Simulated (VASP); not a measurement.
VASP input:

**POSCAR**
```
C
1
    0.0000000000     1.8191700000     1.8191700000
    1.8191700000     0.0000000000     1.8191700000
    1.8191700000     1.8191700000     0.0000000000
C
2
Direct
  0.0000000000   0.0000000000   0.0000000000
  0.2500000000   0.2500000000   0.2500000000
```

**INCAR**
```
SYSTEM = C
PREC = Accurate
ENCUT = 520
EDIFF = 1E-6
NELM = 100
ALGO = Normal
LREAL = .FALSE.
LASPH = .TRUE.
ISMEAR = 0
SIGMA = 0.05
GGA = PE
LWAVE = .FALSE.
LCHARG = .FALSE.
ISIF = 2
```

**KPOINTS**
```
Automatic mesh
0
Monkhorst-Pack
9 8 4
0 0 0
```

POTCAR, in this order: C (PBE.64 set). Program: vasp_std.

### Question
Does this input run properly? What does VASP do?

### Answer
There is a fault: the mesh has unequal divisions along equivalent axes and breaks the lattice's symmetry. The run ends without an error. Against the sound run, the energy per atom (σ→0) decreases by 0.011 eV/atom; the pressure falls by 0.16 GPa; the band gap, read at the mesh points only, rises by 0.70 eV. The bands themselves have not opened: the even divisions shift this mesh off Γ, where the valence band has its top, and it also misses the sound mesh's lowest conduction point.

File standard output:
```
 POSCAR found type information on POSCAR C
 POSCAR found :  1 types and       2 ions
 Reading from existing POTCAR
 Reading from existing POTCAR
 LDA part: xc-table for (Slater+PW92), standard interpolation

 -----------------------------------------------------------------------------
|                                                                             |
|           W    W    AA    RRRRR   N    N  II  N    N   GGGG   !!!           |
|           W    W   A  A   R    R  NN   N  II  NN   N  G    G  !!!           |
|           W    W  A    A  R    R  N N  N  II  N N  N  G       !!!           |
|           W WW W  AAAAAA  RRRRR   N  N N  II  N  N N  G  GGG   !            |
|           WW  WW  A    A  R   R   N   NN  II  N   NN  G    G                |
|           W    W  A    A  R    R  N    N  II  N    N   GGGG   !!!           |
|                                                                             |
|     Your reciprocal lattice and k-lattice belong to different lattice       |
|     classes:                                                                |
|                                                                             |
|        The reciprocal lattice is body-centered cubic,                       |
|        whereas your k-lattice is triclinic.                                 |
|                                                                             |
|     Results are often still useful ...                                      |
|                                                                             |
 -----------------------------------------------------------------------------

 POSCAR, INCAR and KPOINTS ok, starting setup
 WAVECAR not read
 entering main loop
       N       E                     dE             d eps       ncg     rms          rms(c)
DAV:   1     0.191028958234E+00    0.19103E+00   -0.50161E+03  2432   0.980E+02
DAV:   2    -0.185683762461E+02   -0.18759E+02   -0.17953E+02  3592   0.110E+02
DAV:   3    -0.186892341894E+02   -0.12086E+00   -0.12086E+00  2512   0.118E+01
DAV:   4    -0.186894103142E+02   -0.17612E-03   -0.17612E-03  3392   0.485E-01
DAV:   5    -0.186894103771E+02   -0.62836E-07   -0.62836E-07  2456   0.590E-03    0.513E+00
DAV:   6    -0.182953780510E+02    0.39403E+00   -0.30480E-01  2384   0.434E+00    0.308E+00
DAV:   7    -0.181627778315E+02    0.13260E+00   -0.34103E-01  2856   0.470E+00    0.673E-01
DAV:   8    -0.181639482116E+02   -0.11704E-02   -0.17901E-03  2464   0.480E-01    0.439E-02
DAV:   9    -0.181639721201E+02   -0.23908E-04   -0.12477E-04  3424   0.982E-02    0.269E-02
DAV:  10    -0.181639859185E+02   -0.13798E-04   -0.15274E-05  2320   0.447E-02    0.541E-03
DAV:  11    -0.181639857731E+02    0.14546E-06   -0.43249E-08  1768   0.219E-03
   1 F= -.18163986E+02 E0= -.18163986E+02  d E =-.120030E-16
```

### OUTCAR
```
------------------------ aborting loop because EDIFF is reached ----------------------------------------
  FORCE on cell =-STRESS in cart. coord.  units (eV):
  Direction    XX          YY          ZZ          XY          YZ          ZX
  --------------------------------------------------------------------------------------
  Total       -1.6068068     -1.6068068     -1.6068068      0.0000000     -0.0000000      0.0000000
  in kB     -213.8082142   -213.8082142   -213.8082142      0.0000000     -0.0000000      0.0000000
  external PRESSURE =    -213.8082142 kB  Pullay stress =       0.0000000 kB
  volume of cell :       12.04
      direct lattice vectors                 reciprocal lattice vectors
     0.000000000  1.819170000  1.819170000    -0.274850619  0.274850619  0.274850619
     1.819170000  0.000000000  1.819170000     0.274850619 -0.274850619  0.274850619
     1.819170000  1.819170000  0.000000000     0.274850619  0.274850619 -0.274850619
 POSITION                                       TOTAL-FORCE (eV/Angst)
 -----------------------------------------------------------------------------------
      0.00000      0.00000      0.00000        -0.000000     -0.000000     -0.000000
      0.90958      0.90958      0.90958         0.000000      0.000000      0.000000
 -----------------------------------------------------------------------------------
    total drift:                                0.000000      0.000000      0.000000
  FREE ENERGIE OF THE ION-ELECTRON SYSTEM (eV)
  ---------------------------------------------------
  free  energy   TOTEN  =       -18.1639857731 eV

  energy  without entropy=      -18.1639857731  energy(sigma->0) =      -18.16398577
```
(Selected blocks of OUTCAR.)

To mend it, correct KPOINTS.
### KPOINTS
```
Automatic mesh
0
Gamma
9 9 9
0 0 0
```
The mended run (PBE GGA, plane waves, VASP's PBE PAW potentials (set 64)) converges, and its OSZICAR ends with
```
   1 F= -.18142680E+02 E0= -.18142680E+02  d E =-.390227E-16
```

The compound is C in the diamond structure. The cell was not relaxed at this level.
